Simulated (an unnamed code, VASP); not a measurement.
# SiS2 (1T-SiS2 monolayer) in two plane-wave programs

Wanted: the spread between two codes on one cell, functional and k mesh. Of the first pair: The structure shown is the start of the unnamed-code relaxation below; VASP solves that cell, so the two are compared at the walk's first step.

Calculated with the unnamed code; plane waves, with VASP 6.6.1 beside it; PBE with D3(BJ).

### 1. Starting point

The cell holds 3 atoms: 2 S and 1 Si. Its edges and angles: a = 3.300 Å, b = 3.300 Å, c = 34.589 Å, α = 90.0°, β = 90.0°, γ = 120.0°. Vacuum lies along c.

### 2. The unnamed code: relaxation, PBE with D3(BJ)

The unnamed code runs on its PAW soft_1 files.

The two programs are compared at the cell with which this relaxation starts, whose forces are those of its first step.

input.yaml reads:

```yaml
crystal:
  lattice:
    - [3.3, 0.0, 0.0]
    - [-1.65, 2.8578838325, 0.0]
    - [0.0, 0.0, 34.5888543835]
  atoms:
    - { symbol: S, position: [0.6666666667, 0.3333333333, 0.4741411733] }
    - { symbol: Si, position: [0.0, 0.0, 0.5] }
    - { symbol: S, position: [0.3333333333, 0.6666666667, 0.5258588267] }
  periodic: [true, true, false]
kpoints:
  mp_grid: { grid: [12, 12, 1] }
hamiltonian:
  xc: pbe
  dispersion: d3bj
  pseudopotentials: { kind: paw, paw: { folder: soft_1 } }
scf:
  occupations: { method: fermi_dirac, width: 0.05 }
  convergence: { dr2_threshold: 1.0e-09 }
relax:
  f_tol: 0.004
  max_steps: 90
  cell: {}
output:
  write_potential: true
  write_density: true
  volumetric_format: npy
```

Launch:

```bash
> dft run input.yaml --threads 2 --pin off --max-ram 3072MiB --backend cpu --events-out ev --progress --plain --runs-dir out
```

Numbers of over 12 decimals in the logs are rounded to 6 here.

The log of the run:

```text
Warning: relax.cell: scf.convergence.dr2_threshold = 1e-9 eV is looser than the 2.15862920333e-10 eV advised for a relaxation that steers and ends on the stress (1e-10 eV for each atom of the cell: 3, times the square of relax.cell.stress_2d_tol = 0.05 N/m over 11.8 Å (the atoms' height at the walk's start and 5 Å past either face), 4.241e-2 GPa, over a crystal's default 0.05). What an SCF threshold leaves in a stress goes as its square root, and in the free energy as the threshold itself, and one threshold admits the most on a small cell: [figures from the program's tests cut] Set scf.convergence.dr2_threshold to 2.15862920333e-10 eV or tighter. [rest of the remark cut]
Engine: dft, aarch64-unknown-linux-gnu
Pseudopotentials: kind: paw
Pseudopotential: S, paw, valence charge 6, recommended cutoff 420 eV (normal), soft_1/S.paw
Pseudopotential: Si, paw, valence charge 4, recommended cutoff 420 eV (normal), soft_1/Si.paw
Functional definition: PBE
  parameter kappa = 0.804
  parameter beta = 0.066725
  exchange = pbe_x(kappa = kappa, mu = beta*pi^2/3)
  correlation = pbe_c(beta = beta)
Crystal: 3 atoms, lattice volume = 326.208 Å³
Basis set: ecut = 420 eV, 6475 PW (Γ), exchange–correlation on 48×48×480 points (8 copies of the dense FFT grid, shifted against one another)
Bands: 12, of which v1, the nominal top of the filled ones, is band 8 counted from 1 (7 counted from 0)
Symmetry: 12 space group operations
Space group: P-3m1 (ITA 164), of the structure as read, at distance tolerance 6.9e-5 Å
k-points: 19 of 144
Non-local potential: S, projectors of the file, l = 0: 2, l = 1: 2, l = 2: 1
Non-local potential: Si, projectors of the file, l = 0: 2, l = 1: 2, l = 2: 1
PAW form: soft (Blöchl's): semilocal exchange-correlation on the pseudo side does not see the compensation charge
PAW one-centre angular grid: S, 110 points (default); XC on 64 Gauss nodes
PAW one-centre angular grid: Si, 110 points (default); XC on 64 Gauss nodes
Initial density: superposition of atomic densities (neutral atoms: chi_scale 0, normalization atom)
Initial wavefunctions: pseudopotential atomic-orbital guess
Functional: x = pbe(κ = 0.804, μ = 0.219515), c = pbe(β = 0.066725)
SCF iter   1: F=—  HF=-2440.067716 eV  |F-HF|=—  |Δ(HF+E_count)|=         —  Δρ=2.30e-2  dr2=1.88e0  ethr=3.10e-3  ⟨swp⟩=18.7  Hψ=3739  notcnv=0
preconditioner: auto → Resta (q_TF=auto, 1.651 Å⁻¹)  ε∞=1.4  [insulator: Δε(μ)=2.077 eV  Ē_g=12.332 eV  σ=0.050 eV  W_gap=1.00  n_scr=18 (ndim 8)  ℏωp=8.2 eV  f_vac=0.814  D(μ)=0.00/eV (n_scr^D=0)  ε∞_Penn≈1.4  vacuum switching on, ρ_ref=1.1e-2 e/Å³]
SCF iter   2: F=—  HF=-2439.538064 eV  |F-HF|=—  |Δ(HF+E_count)|=   5.30e-1  Δρ=9.57e-3  dr2=1.90e-1  ethr=3.10e-3  ⟨swp⟩=5.1  Hψ=870  notcnv=0
SCF iter   3: F=—  HF=-2439.505734 eV  |F-HF|=—  |Δ(HF+E_count)|=   3.23e-2  Δρ=3.81e-3  dr2=3.13e-2  ethr=1.18e-3  ⟨swp⟩=3.5  Hψ=522  notcnv=0
SCF iter   4: F=—  HF=-2439.501276 eV  |F-HF|=—  |Δ(HF+E_count)|=   4.46e-3  Δρ=6.29e-4  dr2=2.00e-3  ethr=1.96e-4  ⟨swp⟩=4.1  Hψ=602  notcnv=0
SCF iter   5: F=—  HF=-2439.500983 eV  |F-HF|=—  |Δ(HF+E_count)|=   2.94e-4  Δρ=1.47e-4  dr2=3.96e-5  ethr=1.25e-5  ⟨swp⟩=3.5  Hψ=537  notcnv=0
SCF iter   6: F=—  HF=-2439.501009 eV  |F-HF|=—  |Δ(HF+E_count)|=   2.65e-5  Δρ=2.81e-5  dr2=2.27e-6  ethr=2.47e-7  ⟨swp⟩=3.4  Hψ=517  notcnv=0
SCF iter   7: F=—  HF=-2439.501009 eV  |F-HF|=—  |Δ(HF+E_count)|=   2.26e-7  Δρ=2.78e-6  dr2=2.14e-8  ethr=1.42e-8  ⟨swp⟩=3.4  Hψ=497  notcnv=0
SCF iter   8: F=—  HF=-2439.500990 eV  |F-HF|=—  |Δ(HF+E_count)|=   1.97e-5  Δρ=5.50e-7  dr2=1.09e-9  ethr=6.25e-12  ⟨swp⟩=12.5  Hψ=2466  notcnv=0
SCF iter   9: F=-2439.500990 eV  HF=-2439.500990 eV  |F-HF|=2.73e-12  |Δ(HF+E_count)|=  2.33e-10  Δρ=6.09e-8  dr2=8.63e-12  ethr=6.25e-12  ⟨swp⟩=11.5  Hψ=1735  notcnv=0
SCF 1 converged in 9 iterations: F = -2439.500990 eV  dr2 = 8.63e-12
  greatest PAW one-centre occupation: 0.865 electrons in one spin orbital (limit 2), on the S atom at site 2 (counted from 0), in its partial waves of l = 0
relax step   1: F+E_penalty+E_count = -2439.50098957 eV  Δ(F+E_penalty+E_count) = +0.000e0 eV  max|allowed force component| = 6.386e0 eV/Å  Δτ_max = 0.0000 Å  P = +21.849 N/m  Ω = 326.208 Å³  fix = [c, alpha, beta]  reactions: c +0.000 N/m  (9 SCF iters, accepted)
[...]
relax step   5: F+E_penalty+E_count = -2442.36036376 eV  Δ(F+E_penalty+E_count) = -1.356e-3 eV  max|allowed force component| = 5.665e-3 eV/Å  Δτ_max = 0.0098 Å  P = +0.007 N/m  Ω = 320.696 Å³  energy of the carried Pulay correction = +1.355e-4 eV  fix = [c, alpha, beta]  reactions: c +0.000 N/m  (6 SCF iters, accepted)
[...]
relax step   6: F+E_penalty+E_count = -2442.36036565 eV  Δ(F+E_penalty+E_count) = -1.894e-6 eV  max|allowed force component| = 7.355e-4 eV/Å  Δτ_max = 0.0004 Å  P = -0.001 N/m  Ω = 320.698 Å³  energy of the carried Pulay correction = +1.355e-4 eV  fix = [c, alpha, beta]  reactions: c -0.000 N/m  (4 SCF iters, accepted)
[...]
relax step   7: F+E_penalty+E_count = -2442.36028657 eV  Δ(F+E_penalty+E_count) = +7.908e-5 eV  max|allowed force component| = 6.970e-4 eV/Å  Δτ_max = 0.0000 Å  P = -0.007 N/m  Ω = 320.698 Å³  fix = [c, alpha, beta]  reactions: c -0.000 N/m  stress off target by 6.83e-3 N/m on what of the cell is left free  SCF on the basis re-selected at this cell (its energy is not comparable with the rows above)  (4 SCF iters)
basis re-selected at this cell: Δ(F+E_penalty+E_count) = +7.908e-5 eV, ΔP = -0.005 N/m vs the last step (what re-selecting the basis moved, of the pressure what is left beyond the Pulay correction that the steps carried, after the strain that the cell walked since its last selection, with what the two solves' SCF thresholds leave and, on support functions, any second-order correction that the steps lacked; it is no m [...]
WARN: The output density's exchange-correlation potential varies sharply where the density is thin. Do not read a vacuum level from v_tot or v_xc, or from such a field of the output density. On a cell that repeats whose density bears no net charge and no dipole along the vacuum's axis use v_es (v_loc + v_h of the components); under efield.dipole_correction with no amplitude use v_es + v_field, which holds any externa [...]
SCF converged after 4 iterations
Free energy (F): -2442.360287 eV
Harris-Foulkes:  -2442.360287 eV  (|F-HF|=4.86e-10)
Internal energy: -2442.360286 eV  (E = F + TS)
E sigma→0 (E₀):  -2442.360287 eV
Entropy (-TS):   -0.000000 eV (-0.000 meV/atom)
Fermi energy:    -5.682624 eV
--- Per-component energies (eV) ---
  E_band       = -191.376764
  E_kinetic    = 257.312965
  E_local      = -18150.357519  (includes V_loc(G=0)·N_el)
  E_nonlocal   = 89.560194
  E_hartree    = 8924.170287
  E_xc         = -235.709726
  E_vxc        = -215.264717  (∫ρ·V_xc dr)
  E_paw        = -1728.540168  (= ΣΔE_a)
  E_vpaw       = -20.968952  (= ΣTr[D̂ρ^β])
  E_aug_tail   = 0.000032  (compensation charges beyond the density's cutoff)
  E_ewald      = 8401.973835
  E_disp       = -0.770187  (pairwise vdW)
  E_smearing   = -0.000000  (= −TS)
  E_closure    = -0.000000  (closes the sum)
  Σ components = -2442.360287   (vs F -2442.360287, Δ=0.00e0)
--- Forces (eV/Å), atoms counted from 1 ---
  atom   1  S     -0.00000000    -0.00000000     0.00069705
  atom   2  Si    -0.00000000     0.00000000     0.00000000
  atom   3  S      0.00000000     0.00000000    -0.00069705
  max |Σ_I F_I| component: 1.33e-31 eV/Å
--- 2D stress c σ (N/m, compression-positive) ---
       -0.006826      -0.000000       0.000000
       -0.000000      -0.006826       0.000000
        0.000000       0.000000      -0.000000
  P = ½ c Tr σ = -0.0068 N/m
--- Band table (eV; the first three rows and the last of 19) ---
  k-point 0: bands = [... 4 lower, -6.8280, -6.8280, -6.7548, -6.7548, -2.3841, -1.7581, -1.1539, -1.1539]
  k-point 1: bands = [... 4 lower, -7.5462, -7.3685, -6.9781, -6.4431, -2.1346, -1.4078, -1.0014, -0.9461]
  k-point 2: bands = [... 4 lower, -8.0045, -7.9500, -7.4620, -6.4057, -2.6824, -0.8886, -0.3926, -0.1869]
  k-point 18: bands = [... 4 lower, -11.3018, -10.8353, -7.5154, -7.5154, -3.2642, 0.1035, 0.1035, 1.4619]
  the weakly bound empty levels are not read free of the cell's end (no_gap_told)
--- Relaxed structure (6 steps of the walk, 6 accepted, 1 SCFs on fresh bases) ---
  F+E_penalty+E_count = -2442.36028657 eV   max|allowed force component| = 6.970e-4 eV/Å   (the final SCF, on the basis selected at the relaxed cell)
  cell:  # Å, volume = 320.6975 Å³
    - [3.272008, 0.0, 0]
    - [-1.636004, 2.833642, 0]
    - [0, 0, 34.5888543835]
  atoms:
    - { symbol: S, position: [0.666667, 0.333333, 0.461692] }
    - { symbol: Si, position: [0, 0, 0.500000] }
    - { symbol: S, position: [0.333333, 0.666667, 0.538308] }
```

Wall time 16 s (2 threads of Arm Neoverse V2, shared host); peak memory 0.5 GiB.

In the SCF lines HF is the Harris–Foulkes energy and dr2 the Hartree energy of the density residual, in eV; the loop may stop once dr2 is under the threshold and the program's other checks hold. Hψ counts applications of the Hamiltonian.

### 3. VASP: single point, PBE with D3(BJ), start cell, pair 1

The same cell, functional, mesh and smearing now go to VASP, with its own data sets.

Lines of VASP's logs that name or quote its potential files are left out.

INCAR reads:

```
SYSTEM = SiS2
PREC = Accurate
ENCUT = 400
EDIFF = 1E-06
NELM = 120
ISMEAR = -1
SIGMA = 0.05
LREAL = .FALSE.
ALGO = Normal
GGA = PE
IVDW = 12
NBANDS = 14
LORBIT = 11
LWAVE = .FALSE.
LCHARG = .FALSE.
ISIF = 2
LDIPOL = .TRUE.
IDIPOL = 3
DIPOL = 0.5 0.5 0.5
LVHAR = .TRUE.
LASPH = .TRUE.
GGA_COMPAT = .FALSE.
EFERMI = MIDGAP
NELMDL = -8
```

POSCAR reads:

```
SiS2
1.0
    3.3000000000      0.0000000000      0.0000000000
   -1.6500000000      2.8578840000      0.0000000000
    0.0000000000      0.0000000000     34.5888540000
S Si
2 1
Direct
    0.6666666667      0.3333333333      0.4741411785
    0.3333333333      0.6666666667      0.5258588215
    0.0000000000      0.0000000000      0.5000000000
```

KPOINTS reads:

```
Automatic mesh
0
Gamma
12 12 1
0 0 0
```

PAW data sets: S and Si (PBE family, release 64).

Launch:

```bash
> mpirun -np 1 vasp_std
```

The log of the run:

```text
[banner, memory and clock lines left out]
running    1 mpi-ranks, on    1 nodes
 distrk:  each k-point on    1 cores,    1 groups
 distr:  one band on    1 cores,    1 groups

 POSCAR found type information on POSCAR S Si
 POSCAR found :  2 types and       3 ions
 LDA part: xc-table for (Slater+PW92), standard interpolation
 POSCAR, INCAR and KPOINTS ok, starting setup
 FFT: planning ... GRIDC
 FFT: planning ... GRID_SOFT
 FFT: planning ... GRID
 WAVECAR not read
 entering main loop
       N       E                     dE             d eps       ncg     rms          rms(c)
DAV:   1     0.131345690339E+03    0.13135E+03   -0.42991E+03   572   0.625E+02
DAV:   2     0.137080417212E+01   -0.12997E+03   -0.11934E+03   990   0.135E+02
DAV:   3    -0.126232675735E+02   -0.13994E+02   -0.13782E+02   718   0.624E+01
DAV:   4    -0.130144007272E+02   -0.39113E+00   -0.38832E+00   758   0.124E+01
DAV:   5    -0.130266435811E+02   -0.12243E-01   -0.12227E-01   722   0.221E+00
DAV:   6    -0.130271175776E+02   -0.47400E-03   -0.47396E-03   796   0.401E-01
DAV:   7    -0.130271346933E+02   -0.17116E-04   -0.17115E-04   764   0.649E-02
DAV:   8    -0.130271353872E+02   -0.69384E-06   -0.69390E-06   750   0.115E-02    0.184E+01
DAV:   9    -0.125264064357E+02    0.50073E+00   -0.60367E-01   724   0.489E+00    0.109E+01
DAV:  10    -0.124406353702E+02    0.85771E-01   -0.66049E-01   730   0.481E+00    0.202E+00
DAV:  11    -0.124265251114E+02    0.14110E-01   -0.64101E-02   694   0.178E+00    0.765E-01
DAV:  12    -0.124250294650E+02    0.14956E-02   -0.84680E-03   750   0.566E-01    0.387E-01
DAV:  13    -0.124244124136E+02    0.61705E-03   -0.17204E-03   730   0.269E-01    0.875E-02
DAV:  14    -0.124243968114E+02    0.15602E-04   -0.28115E-04   760   0.109E-01    0.110E-01
[...]
DAV:  19    -0.124249605803E+02   -0.23878E-04   -0.65037E-06   796   0.155E-02    0.165E-02
DAV:  20    -0.124250079798E+02   -0.47400E-04   -0.16085E-06   572   0.746E-03    0.382E-03
DAV:  21    -0.124250538124E+02   -0.45833E-04   -0.16203E-06   634   0.446E-03    0.645E-03
DAV:  22    -0.124250857340E+02   -0.31922E-04   -0.91179E-07   604   0.289E-03    0.276E-03
DAV:  23    -0.124250972159E+02   -0.11482E-04   -0.27455E-07   598   0.146E-03    0.663E-04
DAV:  24    -0.124251038417E+02   -0.66258E-05   -0.19008E-07   570   0.121E-03    0.958E-04
DAV:  25    -0.124251058624E+02   -0.20207E-05   -0.47481E-08   560   0.651E-04    0.481E-04
DAV:  26    -0.124251064518E+02   -0.58940E-06   -0.20677E-08   572   0.398E-04
   1 F= -.13239982E+02 E0= -.13239982E+02  d E =-.110611E-07
```

[end of part 1 of 2]

[Lines on the potential files, build, host, timing and source positions are cut from VASP's logs without a mark.]

[Logs are printed without paths, hosts, clocks, repeated set-up lines and the standing remarks that a program may print on its own settings, such as how far it seeks lower states.]

[Hosts, paths, dates, database ids (printed as entryN), source tags and the programs' standing remarks are cut or masked in the printed files.]

[VASP runs that did not converge can be left out without a line of their own.]
